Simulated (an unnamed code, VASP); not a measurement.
# Cross-check of ZnO between VASP and the unnamed code, part 3 of 3

One calculation is typed for both programs; each brings its own data sets. How far apart do they land? The cell is taken from a series of runs on this material, whose earlier steps may have relaxed, scaled, displaced or heated it; both programs get it as it stands.

VASP 6.6.1 and the unnamed code.

So far: The starting structure; the unnamed code: relaxation of cell and atoms, LDA; VASP: relaxation of cell and atoms, LDA.

### 3. VASP: relaxation of cell and atoms, LDA (continued)

Level of this step: LDA; plane waves and PAW (O, Zn) (VASP).

Numbers of over 12 decimals in the logs are rounded to 6 here.

Parts of OUTCAR (step 3):

```text
ion  position               nearest neighbor table
   1  0.000  0.333  0.378-   7 1.94   7 1.94   8 1.94   5 1.95
   2  0.500  0.833  0.378-   8 1.94   8 1.94   7 1.94   6 1.95
   3  0.500  0.167  0.878-   5 1.94   5 1.94   6 1.94   7 1.95
   4  0.000  0.667  0.878-   6 1.94   6 1.94   5 1.94   8 1.95
   5  0.000  0.333  1.000-   3 1.94   3 1.94   4 1.94   1 1.95
   6  0.500  0.833  1.000-   4 1.94   4 1.94   3 1.94   2 1.95
   7  0.500  0.167  0.500-   1 1.94   1 1.94   2 1.94   3 1.95
   8  0.000  0.667  0.500-   2 1.94   2 1.94   1 1.94   4 1.95

  LATTYP: Found a simple orthorhombic cell.
 ALAT       =     3.1871780000
 B/A-ratio  =     1.6168544713
 C/A-ratio  =     1.7321100359

 Subroutine GETGRP returns: Found  4 space group operations
 (whereof  1 operations were pure point group operations)

The static configuration has the point symmetry C_1 .
 The point group associated with its full space group is C_2v.

   k-points           NKPTS =    200   k-points in BZ     NKDIM =    200   number of bands    NBANDS=     44

   dimension x,y,z NGX =    28 NGY =   48 NGZ =   42
   dimension x,y,z NGXF=    56 NGYF=   96 NGZF=   84

   ENCUT  =  600.0 eV  44.10 Ry    6.64 a.u.   6.37 11.03 10.29*2*pi/ulx,y,z

   NELECT =      72.0000    total number of electrons

 k-points in reciprocal lattice and weights: Points of the shifted mesh
   0.06250000  0.10000000  0.10000000       0.005
   0.06250000  0.10000000  0.30000000       0.005
   0.06250000  0.10000000  0.50000000       0.005
   0.06250000  0.10000000  0.70000000       0.005
   0.06250000  0.10000000  0.90000000       0.005
   0.06250000  0.30000000  0.10000000       0.005
   0.06250000  0.30000000  0.30000000       0.005
   0.06250000  0.30000000  0.50000000       0.005
   0.06250000  0.30000000  0.70000000       0.005
[...]
0.93750000  0.90000000  0.70000000       0.005
   0.93750000  0.90000000  0.90000000       0.005

 average (electrostatic) potential at core
       1 -74.0755       2 -74.0755       3 -74.0755       4 -74.0755       5 -36.7390
       6 -36.7390       7 -36.7390       8 -36.7390

 E-fermi :   1.9923

 k-point     1 :       0.0625    0.1000    0.1000
  band No.  band energies     occupation
    ...
     32       0.3160      2.00000
     33       0.3757      2.00000
     34       0.7143      2.00000
     35       1.1465      2.00000
     36       1.2269      2.00000
     37       2.7578      0.00000
     38       6.7168      0.00000
     39       6.9377      0.00000
     40       8.2806      0.00000
     41       8.9385      0.00000
    ...

 k-point     2 :       0.0625    0.1000    0.3000
  band No.  band energies     occupation
    ...
     32       0.1345      2.00000
     33       0.4207      2.00000
     34       0.5436      2.00000
     35       0.9851      2.00000
     36       1.0676      2.00000
     37       3.7529      0.00000
     38       6.0332      0.00000
     39       6.7356      0.00000
     40       7.7014      0.00000
     41       9.4886      0.00000
    ...

 k-point     3 :       0.0625    0.1000    0.5000
  band No.  band energies     occupation
    ...
     32      -0.1540      2.00000
     33       0.6985      2.00000
     34       0.6985      2.00000
     35       0.8072      2.00000
     36       0.8072      2.00000
     37       4.9543      0.00000
     38       4.9543      0.00000
     39       7.0186      0.00000
     40       7.0186      0.00000
     41       9.8885      0.00000
    ...

  Total       -0.0124299     -0.0115220     -0.0083443      0.0000000      0.0000000      0.0000000
  in kB       -0.2184251     -0.2024703     -0.1466310      0.0000000      0.0000000      0.0000000
  external PRESSURE =      -0.1891755 kB  Pullay stress =       0.0000000 kB

  energy-cutoff  :      600.00
  volume of cell :       91.18
      direct lattice vectors                 reciprocal lattice vectors
     3.193083242  0.000000000  0.000000000     0.313176928  0.000000000  0.000000000
     0.000000000  5.530815064  0.000000000     0.000000000  0.180805178  0.000000000
     0.000000000  0.000000000  5.162703561     0.000000000  0.000000000  0.193696963

 POSITION                                       TOTAL-FORCE (eV/Angst)
 -----------------------------------------------------------------------------------
      0.00003      1.84363      1.95248         0.000000      0.000105      0.000021
      1.59657      4.60903      1.95248        -0.000000      0.000105      0.000021
      1.59657      0.92178      4.53383         0.000000     -0.000105      0.000021
      0.00003      3.68719      4.53383         0.000000     -0.000105      0.000021
      0.00003      1.84361      5.16172        -0.000000      0.000083     -0.000021
      1.59657      4.60902      5.16172        -0.000000      0.000083     -0.000021
      1.59657      0.92180      2.58037         0.000000     -0.000083     -0.000021
      0.00003      3.68721      2.58037         0.000000     -0.000083     -0.000021
 -----------------------------------------------------------------------------------
    total drift:                               -0.000001      0.001216     -0.000944

  FREE ENERGIE OF THE ION-ELECTRON SYSTEM (eV)
  ---------------------------------------------------
  free  energy   TOTEN  =       -42.3521183732 eV

  energy  without entropy=      -42.3521183732  energy(sigma->0) =      -42.35211837

 reached required accuracy - stopping structural energy minimisation

 total charge
# of ion       s       p       d       tot
------------------------------------------
    1        1.533   3.462   0.000   4.995
    2        1.533   3.462   0.000   4.995
    3        1.533   3.462   0.000   4.995
    4        1.533   3.462   0.000   4.995
    5        0.480   0.540   9.918  10.938
    6        0.480   0.540   9.918  10.938
    7        0.480   0.540   9.918  10.938
    8        0.480   0.540   9.918  10.938
--------------------------------------------------
tot          8.051  16.009  39.672  63.733

[... 3 further parts left out ...]
```

CONTCAR:

```
ZnO
   1.00000000000000
     3.1930832420590720    0.0000000000000000    0.0000000000000000
     0.0000000000000000    5.5308150642065854    0.0000000000000000
     0.0000000000000000    0.0000000000000000    5.1627035606203604
  O               Zn
     4     4
Direct
     0.0000103250999999    0.3333371282252528    0.3781896069770578
     0.5000103250999999    0.8333371283252546    0.3781896069770578
     0.5000103250999999    0.1666627811747504    0.8781896069770578
     0.0000103250999999    0.6666627811747503    0.8781896069770578
     0.0000103250999999    0.3333339899508768    0.9998104446229465
     0.5000103250999999    0.8333339899508768    0.9998104446229465
     0.5000103250999999    0.1666659194491193    0.4998104446229466
     0.0000103250999999    0.6666659194491192    0.4998104446229466
```

The run keeps the 4 symmetry operations of its start, so it cannot find a distortion of lower symmetry.

### 4. Comparison

Known differences besides the potentials themselves: fixed occupations in the unnamed code, narrow Gaussian smearing in VASP; the cutoff is 420 eV in the unnamed code and 600 eV in VASP; VASP's log shows a relativistic correction to its local exchange, the unnamed code's none; the unnamed code adds a Pulay correction to the stress that steers its cell, VASP none. Total energies have different zeros and are not compared.

The two programs side by side:

```csv
quantity,unnamed code,VASP,difference
volume (Å³),90.67,91.18,-0.55 %
"edge a after relaxation, in the typed setting (Å)",3.187,3.193,-0.18 %
"edge b after relaxation, in the typed setting (Å)",5.521,5.531,-0.19 %
"edge c after relaxation, in the typed setting (Å)",5.153,5.163,-0.18 %
```

### 5. Outcome

```json
{
  "difference in volume (relaxation of cell and atoms, LDA)": "-0.55 %"
}
```

The difference in volume is -0.55 % (relaxation of cell and atoms, LDA), within the 1.2 % picked in this series as the mark of a large difference, as far as the stopping tolerances let one tell. How closely two codes agree says nothing of how well the functional describes the real material.

Measured cost of the runs behind these results (cell relaxation, LDA, ZnO, 8 atoms, k-mesh 8×5×5), on shared hosts:

| program | cutoff | hardware | wall time |
| --- | --- | --- | --- |
| VASP | 600 eV | 2 MPI ranks of AMD EPYC 9B14 (Zen 4) | not given |
| unnamed code | 420 eV | 4 threads of Arm Neoverse V2 | 8.6 s |

[Lines on the potential files, build, host, timing and source positions are cut from VASP's logs without a mark.]

[Logs are printed without paths, hosts, clocks, repeated set-up lines and the standing remarks that a program may print on its own settings, such as how far it seeks lower states.]

[Hosts, paths, dates, database ids (printed as entryN), source tags and the programs' standing remarks are cut or masked in the printed files.]

[VASP runs that did not converge can be left out without a line of their own.]
